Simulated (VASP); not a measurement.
Calculation: r2SCAN meta-GGA, VASP's PBE PAW potentials (set 64) (plane waves; VASP).

A VASP calculation is set up with these files.

INCAR:
```
SYSTEM = B6P
PREC = Accurate
ENCUT = 520
EDIFF = 1E-6
NELM = 100
ALGO = Normal
LREAL = Auto
LASPH = .TRUE.
ISMEAR = 0
SIGMA = 0.05
METAGGA = R2SCAN
LMIXTAU = .TRUE.
LWAVE = .FALSE.
LCHARG = .FALSE.
IBRION = 2
ISIF = 3
NSW = 60
EDIFFG = -0.02
```

POSCAR:
```
B6P
1
    2.9852055127     1.7235087684     3.9351942021
   -2.9852055127     1.7235087684     3.9351942021
    0.0000000000    -3.4470185334     3.9351942013
B P
12 2
Direct
  0.1839108456   0.7174661536   0.1839108456
  0.8160891544   0.2825338464   0.8160891544
  0.1839108456   0.1839108456   0.7174661536
  0.8160891544   0.8160891544   0.2825338464
  0.7174661536   0.1839108456   0.1839108456
  0.2825338464   0.8160891544   0.8160891544
  0.0128997164   0.3263471191   0.0128997164
  0.9871002836   0.6736528809   0.9871002836
  0.0128997164   0.0128997164   0.3263471191
  0.9871002836   0.9871002836   0.6736528809
  0.3263471191   0.0128997164   0.0128997164
  0.6736528809   0.9871002836   0.9871002836
  0.4052321685   0.4052321685   0.4052321685
  0.5947678315   0.5947678315   0.5947678315
```

File KPOINTS:
```
Automatic mesh
0
Gamma
4 4 4
0 0 0
```

POTCAR, in this order: B P (PBE.64 set). Program: vasp_std.

What VASP printed:

OSZICAR:
```
       N       E                     dE             d eps       ncg     rms          rms(c)
DAV:   1     0.113076825947E+03    0.11308E+03   -0.22035E+04   806   0.139E+03
DAV:   2    -0.114523990527E+03   -0.22760E+03   -0.21733E+03  1047   0.246E+02
DAV:   3    -0.124160119663E+03   -0.96361E+01   -0.95396E+01  1004   0.495E+01
DAV:   4    -0.124287304375E+03   -0.12718E+00   -0.12701E+00  1068   0.616E+00
DAV:   5    -0.124288385171E+03   -0.10808E-02   -0.10807E-02  1055   0.579E-01    0.160E+01
DAV:   6    -0.111052376127E+03    0.13236E+02   -0.10456E+01   947   0.185E+01    0.106E+01
DAV:   7    -0.110092419857E+03    0.95996E+00   -0.38445E+00  1078   0.108E+01    0.339E+00
DAV:   8    -0.111057601109E+03   -0.96518E+00   -0.19772E+00   890   0.822E+00    0.177E+00
DAV:   9    -0.110642325452E+03    0.41528E+00   -0.53564E-01   890   0.494E+00    0.130E+00
DAV:  10    -0.110738139957E+03   -0.95815E-01   -0.14196E-01   960   0.246E+00    0.270E-01
DAV:  11    -0.110672905398E+03    0.65235E-01   -0.49896E-02   913   0.176E+00    0.129E-01
DAV:  12    -0.110695394758E+03   -0.22489E-01   -0.89426E-03   911   0.790E-01    0.117E-01
DAV:  13    -0.110693312666E+03    0.20821E-02   -0.12421E-03   974   0.310E-01    0.759E-02
DAV:  14    -0.110694123390E+03   -0.81072E-03   -0.86145E-04   925   0.264E-01    0.519E-02
DAV:  15    -0.110694084515E+03    0.38875E-04   -0.10883E-04   975   0.923E-02    0.165E-02
DAV:  16    -0.110694098950E+03   -0.14435E-04   -0.22023E-05   968   0.336E-02    0.573E-03
DAV:  17    -0.110694104864E+03   -0.59138E-05   -0.32020E-06   870   0.159E-02    0.482E-03
DAV:  18    -0.110694104563E+03    0.30090E-06   -0.49925E-06   911   0.156E-02
   1 F= -.11069410E+03 E0= -.11069410E+03  d E =-.110694E+03
       N       E                     dE             d eps       ncg     rms          rms(c)
DAV:   1    -0.110693615844E+03    0.48902E-03   -0.17747E-01   834   0.256E+00    0.233E-01
DAV:   2    -0.110694350356E+03   -0.73451E-03   -0.69526E-03   975   0.524E-01    0.233E-01
DAV:   3    -0.110694089862E+03    0.26049E-03   -0.43801E-04  1002   0.109E-01    0.154E-01
DAV:   4    -0.110693920285E+03    0.16958E-03   -0.28350E-04   958   0.930E-02    0.366E-02
DAV:   5    -0.110693895211E+03    0.25074E-04   -0.15171E-04   967   0.764E-02    0.457E-02
DAV:   6    -0.110693944732E+03   -0.49522E-04   -0.43557E-05   897   0.448E-02    0.313E-02
DAV:   7    -0.110693943607E+03    0.11250E-05   -0.55012E-06  1009   0.179E-02    0.523E-03
DAV:   8    -0.110693944913E+03   -0.13061E-05   -0.12756E-06   536   0.781E-03    0.123E-03
DAV:   9    -0.110693945148E+03   -0.23414E-06   -0.24151E-07   487   0.346E-03
   2 F= -.11069395E+03 E0= -.11069395E+03  d E =0.159415E-03
       N       E                     dE             d eps       ncg     rms          rms(c)
DAV:   1    -0.110695923522E+03   -0.19786E-02   -0.46503E-02   841   0.131E+00    0.119E-01
DAV:   2    -0.110696128485E+03   -0.20496E-03   -0.18262E-03   968   0.269E-01    0.120E-01
DAV:   3    -0.110696067139E+03    0.61346E-04   -0.11503E-04  1001   0.560E-02    0.788E-02
DAV:   4    -0.110696035515E+03    0.31623E-04   -0.73331E-05   966   0.474E-02    0.188E-02
DAV:   5    -0.110696034685E+03    0.82998E-06   -0.40276E-05   967   0.394E-02    0.234E-02
DAV:   6    -0.110696049032E+03   -0.14346E-04   -0.11450E-05   897   0.230E-02    0.160E-02
DAV:   7    -0.110696050317E+03   -0.12852E-05   -0.13229E-06   569   0.913E-03    0.239E-03
DAV:   8    -0.110696050785E+03   -0.46777E-06   -0.48620E-07   487   0.445E-03
   3 F= -.11069605E+03 E0= -.11069605E+03  d E =-.194622E-02
       N       E                     dE             d eps       ncg     rms          rms(c)
DAV:   1    -0.110696050716E+03   -0.39868E-06   -0.16293E-05   862   0.248E-02    0.237E-03
DAV:   2    -0.110696050472E+03    0.24323E-06   -0.57655E-07   487   0.490E-03
   4 F= -.11069605E+03 E0= -.11069605E+03  d E =-.194591E-02
       N       E                     dE             d eps       ncg     rms          rms(c)
DAV:   1    -0.110696143505E+03   -0.92789E-04   -0.83521E-03   820   0.497E-01    0.398E-02
DAV:   2    -0.110696150922E+03   -0.74174E-05   -0.22263E-04   983   0.886E-02    0.187E-02
DAV:   3    -0.110696137939E+03    0.12983E-04   -0.38609E-05   926   0.329E-02    0.510E-03
DAV:   4    -0.110696139617E+03   -0.16779E-05   -0.10508E-05   904   0.203E-02    0.331E-03
DAV:   5    -0.110696140445E+03   -0.82792E-06   -0.32286E-06   895   0.117E-02
   5 F= -.11069614E+03 E0= -.11069614E+03  d E =-.899727E-04
```

**OUTCAR**
```
------------------------ aborting loop because EDIFF is reached ----------------------------------------
  FORCE on cell =-STRESS in cart. coord.  units (eV):
  Direction    XX          YY          ZZ          XY          YZ          ZX
  --------------------------------------------------------------------------------------
  Total       -0.0675619     -0.0675619     -0.0010535      0.0000000      0.0000000      0.0000000
  in kB       -0.8869178     -0.8869177     -0.0138299      0.0000000      0.0000000      0.0000000
  external PRESSURE =      -0.5958885 kB  Pullay stress =       0.0000000 kB
  volume of cell :      122.05
      direct lattice vectors                 reciprocal lattice vectors
     2.989437197  1.725951931  3.942389359     0.167255563  0.096565050  0.084551102
    -2.989437197  1.725951931  3.942389359    -0.167255563  0.096565050  0.084551102
     0.000000000 -3.451904862  3.942389359     0.000000000 -0.193130100  0.084551078
 POSITION                                       TOTAL-FORCE (eV/Angst)
 -----------------------------------------------------------------------------------
     -1.59412      0.92036      4.27899         0.006250     -0.003609      0.001177
      1.59412     -0.92036      7.54818        -0.006250      0.003609     -0.001177
      0.00000     -1.84073      4.27899         0.000000      0.007217      0.001177
      0.00000      1.84073      7.54818         0.000000     -0.007217     -0.001177
      1.59412      0.92036      4.27899        -0.006250     -0.003609      0.001177
     -1.59412     -0.92036      7.54818         0.006250      0.003609     -0.001177
     -0.93784      0.54146      1.38845        -0.007496      0.004328      0.000414
      0.93784     -0.54147     10.43871         0.007496     -0.004328     -0.000414
      0.00000     -1.08293      1.38845         0.000000     -0.008655      0.000414
      0.00000      1.08293     10.43871         0.000000      0.008655     -0.000414
      0.93784      0.54146      1.38845         0.007496      0.004328      0.000414
     -0.93784     -0.54147     10.43871        -0.007496     -0.004328     -0.000414
      0.00000     -0.00000      4.79354         0.000000      0.000000     -0.001154
      0.00000     -0.00000      7.03363         0.000000     -0.000000      0.001154
 -----------------------------------------------------------------------------------
    total drift:                               -0.000000      0.000000     -0.000000
  FREE ENERGIE OF THE ION-ELECTRON SYSTEM (eV)
  ---------------------------------------------------
  free  energy   TOTEN  =      -110.6961404449 eV

  energy  without entropy=     -110.6961404449  energy(sigma->0) =     -110.69614044

 reached required accuracy - stopping structural energy minimisation
```
(Selected blocks of OUTCAR.)

File CONTCAR:
```
B6P
   1.00000000000000
     2.9894371968568225    1.7259519308595765    3.9423893589877581
    -2.9894371968568225    1.7259519308595765    3.9423893589877581
     0.0000000000000000   -3.4519048615522765    3.9423893589837120
  B               P
    12     2
Direct
     0.1840436092508445    0.7172933582772166    0.1840436092507983
     0.8159563907491555    0.2827066417227834    0.8159563907492018
     0.1840436092507367    0.1840436092507367    0.7172933582772564
     0.8159563907492633    0.8159563907492633    0.2827066417227437
     0.7172933582772166    0.1840436092508445    0.1840436092507983
     0.2827066417227834    0.8159563907491555    0.8159563907492018
     0.0128221551752362    0.3265414573554882    0.0128221551753378
     0.9871778448247638    0.6734585426445118    0.9871778448246623
     0.0128221551753003    0.0128221551753003    0.3265414573555387
     0.9871778448246997    0.9871778448246997    0.6734585426444611
     0.3265414573554882    0.0128221551752362    0.0128221551753378
     0.6734585426445118    0.9871778448247638    0.9871778448246623
     0.4052987905745588    0.4052987905745588    0.4052987905745725
     0.5947012094254412    0.5947012094254412    0.5947012094254275
```

The structure comes from a computed database's B6P entry (R-3m); how it stands against other phases isn't given here. This run relaxes it. Symmetry was kept, so distortions that lower it aren't found. The start is the result of an earlier pass.
